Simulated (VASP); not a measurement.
Calculation: PBE GGA, VASP's PBE PAW potentials (set 64) (plane waves; VASP).

VASP ran on this input.

### INCAR
```
SYSTEM = Mg2Ge
PREC = Accurate
ENCUT = 500
EDIFF = 1E-6
NELM = 100
ALGO = Normal
LREAL = .FALSE.
LASPH = .TRUE.
ISMEAR = 1
SIGMA = 0.1
GGA = PE
LMAXMIX = 4
LWAVE = .FALSE.
LCHARG = .FALSE.
IBRION = 2
ISIF = 3
NSW = 40
EDIFFG = -0.02
PSTRESS = 100
```

File KPOINTS:
```
Automatic mesh
0
gamma
  9 9 9
```

**POSCAR**
```
Mg2Ge
1
   -0.0000000000     3.0534515434     3.0534515434
    3.0534515434    -0.0000000000     3.0534515434
    3.0534515434     3.0534515434    -0.0000000000
Mg Ge
2 1
Direct
  0.2500000000   0.2500000000   0.2500000000
  0.7500000000   0.7500000000   0.7500000000
  0.0000000000   0.0000000000   0.0000000000
```

POTCAR, in this order: Mg Ge_d (PBE.64 set). Program: vasp_std.

The run wrote:

OSZICAR:
```
       N       E                     dE             d eps       ncg     rms          rms(c)
DAV:   1     0.835484065755E+02    0.83548E+02   -0.90114E+03   945   0.238E+03
DAV:   2     0.184872689933E+01   -0.81700E+02   -0.79102E+02   945   0.447E+02
DAV:   3    -0.830870925220E+01   -0.10157E+02   -0.98596E+01  1130   0.990E+01
DAV:   4    -0.858250947444E+01   -0.27380E+00   -0.27373E+00  1075   0.175E+01
DAV:   5    -0.858820237640E+01   -0.56929E-02   -0.56928E-02  1114   0.278E+00    0.351E+00
DAV:   6    -0.819926510777E+01    0.38894E+00   -0.50395E-01  1105   0.426E+00    0.190E+00
DAV:   7    -0.810732883951E+01    0.91936E-01   -0.28709E-01  1115   0.382E+00    0.526E-01
DAV:   8    -0.810781691585E+01   -0.48808E-03   -0.15123E-02  1135   0.218E+00    0.135E-01
DAV:   9    -0.810781578204E+01    0.11338E-05   -0.86475E-04  1105   0.576E-01    0.262E-02
DAV:  10    -0.810782477987E+01   -0.89978E-05   -0.54943E-05  1023   0.976E-02    0.943E-03
DAV:  11    -0.810782849305E+01   -0.37132E-05   -0.12352E-05  1045   0.518E-02    0.330E-03
DAV:  12    -0.810782869826E+01   -0.20521E-06   -0.13326E-06   805   0.141E-02
   1 F= -.45540326E+01 E0= -.45541341E+01  d E =-.455403E+01
```

**OUTCAR**
```
------------------------ aborting loop because EDIFF is reached ----------------------------------------
  FORCE on cell =-STRESS in cart. coord.  units (eV):
  Direction    XX          YY          ZZ          XY          YZ          ZX
  --------------------------------------------------------------------------------------
  Total        3.5726695      3.5726695      3.5726695      0.0000000      0.0000000     -0.0000000
  in kB      100.5310759    100.5310759    100.5310759      0.0000000      0.0000000     -0.0000000
  external PRESSURE =       0.5310759 kB  Pullay stress =     100.0000000 kB
  volume of cell :       56.94
      direct lattice vectors                 reciprocal lattice vectors
     0.000000000  3.053451543  3.053451543    -0.163749119  0.163749119  0.163749119
     3.053451543  0.000000000  3.053451543     0.163749119 -0.163749119  0.163749119
     3.053451543  3.053451543  0.000000000     0.163749119  0.163749119 -0.163749119
  FREE ENERGIE OF THE ION-ELECTRON SYSTEM (eV)
  ---------------------------------------------------
  free  energy   TOTEN  =        -8.1078286983 eV

  energy  without entropy=       -8.1081331609  energy(sigma->0) =       -8.10793019
  enthalpy is  TOTEN    =        -4.5540325659 eV   P V=        3.5537961324

 reached required accuracy - stopping structural energy minimisation
```
(Selected blocks of OUTCAR.)

OUTCAR:
```
 val. band max:        4.3765590927   @ k =   0.0000   0.0000   0.0000

 cond. band min:       4.4785821753   @ k =   0.4444   0.4444   0.0000


 Fermi energy:         4.4032128324

 k-point     1 :       0.0000    0.0000    0.0000
  band No.  band energies     occupation
      1     -19.2765      2.00000
      2     -19.2765      2.00000
      3     -19.2765      2.00000
      4     -19.2514      2.00000
      5     -19.2514      2.00000
      6      -5.9751      2.00000
      7       4.3766      1.43398
      8       4.3766      1.43385
      9       4.3766      1.43385
     10       6.2000     -0.00000
     11       7.5055      0.00000
     12       7.5055      0.00000
     13       7.5055      0.00000

 k-point     2 :       0.1111    0.0000    0.0000
  band No.  band energies     occupation
      1     -19.2764      2.00000
      2     -19.2762      2.00000
      3     -19.2762      2.00000
      4     -19.2513      2.00000
      5     -19.2513      2.00000
      6      -5.8566      2.00000
      7       3.2379      2.00000
      8       4.2416      2.04465
      9       4.2416      2.04466
     10       6.6460      0.00000
     11       7.7539      0.00000
     12       7.7539      0.00000
     13       8.0348      0.00000

 k-point     3 :       0.2222    0.0000    0.0000
  band No.  band energies     occupation
      1     -19.2763      2.00000
      2     -19.2757      2.00000
      3     -19.2757      2.00000
      4     -19.2512      2.00000
      5     -19.2512      2.00000
      6      -5.5168      2.00000
      7       1.5935      2.00000
      8       3.9721      2.00000
      9       3.9721      2.00000
     10       6.4424      0.00000
     11       7.9639      0.00000
     12       7.9640      0.00000
     13       9.5055      0.00000

 k-point     4 :       0.3333    0.0000    0.0000
  band No.  band energies     occupation
      1     -19.2762      2.00000
      2     -19.2750      2.00000
      3     -19.2750      2.00000
...
```

The compound is Mg2Ge in the antifluorite structure. It was relaxed first under an external pressure of 10 GPa.
